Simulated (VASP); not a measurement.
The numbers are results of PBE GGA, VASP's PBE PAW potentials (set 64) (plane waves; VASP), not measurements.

The input files of a VASP run:

**KPOINTS**
```
k-points along high-symmetry lines
15
Line-mode
Reciprocal
  0.000000   0.000000   0.000000 ! GAMMA
  0.500000   0.000000   0.500000 ! X

  0.500000   0.000000   0.500000 ! X
  0.625000   0.250000   0.625000 ! U

  0.375000   0.375000   0.750000 ! K
  0.000000   0.000000   0.000000 ! GAMMA

  0.000000   0.000000   0.000000 ! GAMMA
  0.500000   0.500000   0.500000 ! L

  0.500000   0.500000   0.500000 ! L
  0.500000   0.250000   0.750000 ! W

  0.500000   0.250000   0.750000 ! W
  0.500000   0.000000   0.500000 ! X
```

**POSCAR**
```
K2S
1
    0.0000000000     3.7284935726     3.7284935726
    3.7284935726    -0.0000000000     3.7284935726
    3.7284935726     3.7284935726     0.0000000000
K S
2 1
Direct
  0.2500000000   0.2500000000   0.2500000000
  0.7500000000   0.7500000000   0.7500000000
  1.0000000000   1.0000000000   0.0000000000
```

### INCAR
```
LWAVE = .FALSE.
LCHARG = .FALSE.
SYSTEM = K2S
LREAL = .FALSE.   # projection in real space or not
PREC = Accurate
ENCUT = 520   # plane-wave cut-off (eV)
LASPH = .TRUE.
EDIFF = 1E-7   # SCF stop (eV)
ICHARG = 11   # fixed density
NELM = 100   # most electronic steps
LORBIT = 11   # lm-projected
SIGMA = 0.05   # width (eV)
GGA = PE   # PBE
ALGO = Normal   # blocked Davidson
ISMEAR = 0
```

POTCAR, in this order: K_sv S (PBE.64 set). Program: vasp_std. Read from the step before: CHGCAR.

The run wrote:

File OUTCAR:
```
 ion  position               nearest neighbor table
   1  0.250  0.250  0.250-   3 3.23   3 3.23   3 3.23   3 3.23   2 3.73   2 3.73   2 3.73   2 3.73
                             2 3.73   2 3.73
   2  0.750  0.750  0.750-   3 3.23   3 3.23   3 3.23   3 3.23   1 3.73   1 3.73   1 3.73   1 3.73
                             1 3.73   1 3.73
   3  0.000  0.000  0.000-   2 3.23   2 3.23   2 3.23   1 3.23   2 3.23   1 3.23   1 3.23   1 3.23
  LATTYP: Found a face centered cubic cell.
 ALAT       =     7.4569871452
 Subroutine PRICEL returns:
 Original cell was already a primitive cell.
 Subroutine GETGRP returns: Found 48 space group operations
The static configuration has the point symmetry O_h .
The dynamic configuration has the point symmetry O_h .
 Subroutine INISYM returns: Found 48 space group operations
   k-points           NKPTS =     90   k-points in BZ     NKDIM =     90   number of bands    NBANDS=     16
   number of dos      NEDOS =    301   number of ions     NIONS =      3
   total plane-waves  NPLWV =  64000
   dimension x,y,z NGX =    40 NGY =   40 NGZ =   40
   dimension x,y,z NGXF=    80 NGYF=   80 NGZF=   80
   ions per type =               2   1
   PREC   = accura    normal or accurate (medium, high low for compatibility)
   ISTART =      0    job   : 0-new  1-cont  2-samecut
   ICHARG =     11    charge: 1-file 2-atom 10-const
   ISPIN  =      1    spin polarized calculation?
   LNONCOLLINEAR =      F non collinear calculations
...
```

### OSZICAR
```
       N       E                     dE             d eps       ncg     rms          rms(c)
DAV:   1     0.152993604072E+03    0.15299E+03   -0.11196E+04  2880   0.129E+03
DAV:   2     0.476918842284E+01   -0.14822E+03   -0.14639E+03  2952   0.340E+02
DAV:   3    -0.894715308413E+01   -0.13716E+02   -0.13427E+02  5472   0.792E+01
DAV:   4    -0.934258400991E+01   -0.39543E+00   -0.39532E+00  4088   0.124E+01
DAV:   5    -0.936086535453E+01   -0.18281E-01   -0.18281E-01  4840   0.163E+00
DAV:   6    -0.936100676781E+01   -0.14141E-03   -0.14141E-03  4112   0.191E-01
DAV:   7    -0.936101057877E+01   -0.38110E-05   -0.38110E-05  4944   0.229E-02
DAV:   8    -0.936101067062E+01   -0.91854E-07   -0.91840E-07  4512   0.392E-03
   1 F= -.93610107E+01 E0= -.93610107E+01  d E =-.322244E-12
```

File OUTCAR:
```
 val. band max:       -0.4168168010   @ k =   0.5000   0.0000   0.5000

 cond. band min:       1.9103671989   @ k =   0.0000   0.0000   0.0000



 k-point     1 :       0.0000    0.0000    0.0000
  band No.  band energies     occupation
      1     -29.6767      2.00000
      2     -29.6011      2.00000
      3     -13.2640      2.00000
      4     -13.2640      2.00000
      5     -13.2640      2.00000
      6     -13.0401      2.00000
      7     -13.0401      2.00000
      8     -13.0401      2.00000
      9     -10.0138      2.00000
     10      -0.5930      2.00000
     11      -0.5930      2.00000
     12      -0.5930      2.00000
     13       1.9104      0.00000
     14       5.0431      0.00000
     15       5.0431      0.00000
     16       6.9835      0.00000

 k-point     2 :       0.0357    0.0000    0.0357
  band No.  band energies     occupation
      1     -29.6763      2.00000
      2     -29.6014      2.00000
      3     -13.2648      2.00000
      4     -13.2648      2.00000
      5     -13.2606      2.00000
      6     -13.0457      2.00000
      7     -13.0397      2.00000
      8     -13.0397      2.00000
      9     -10.0105      2.00000
     10      -0.6081      2.00000
     11      -0.5906      2.00000
     12      -0.5906      2.00000
     13       1.9483      0.00000
     14       5.0361      0.00000
     15       5.0530      0.00000
     16       6.9752      0.00000

 k-point     3 :       0.0714    0.0000    0.0714
  band No.  band energies     occupation
      1     -29.6754      2.00000
      2     -29.6023      2.00000
      3     -13.2669      2.00000
      4     -13.2669      2.00000
      5     -13.2503      2.00000
      6     -13.0622      2.00000
      7     -13.0384      2.00000
      8     -13.0384      2.00000
      9     -10.0009      2.00000
     10      -0.6502      2.00000
     11      -0.5837      2.00000
     12      -0.5837      2.00000
     13       2.0581      0.00000
     14       5.0113      0.00000
...
```

The density is held fixed in this step, so its total energy and stress have no physical meaning.

The compound is K2S in the antifluorite structure. It was relaxed first.
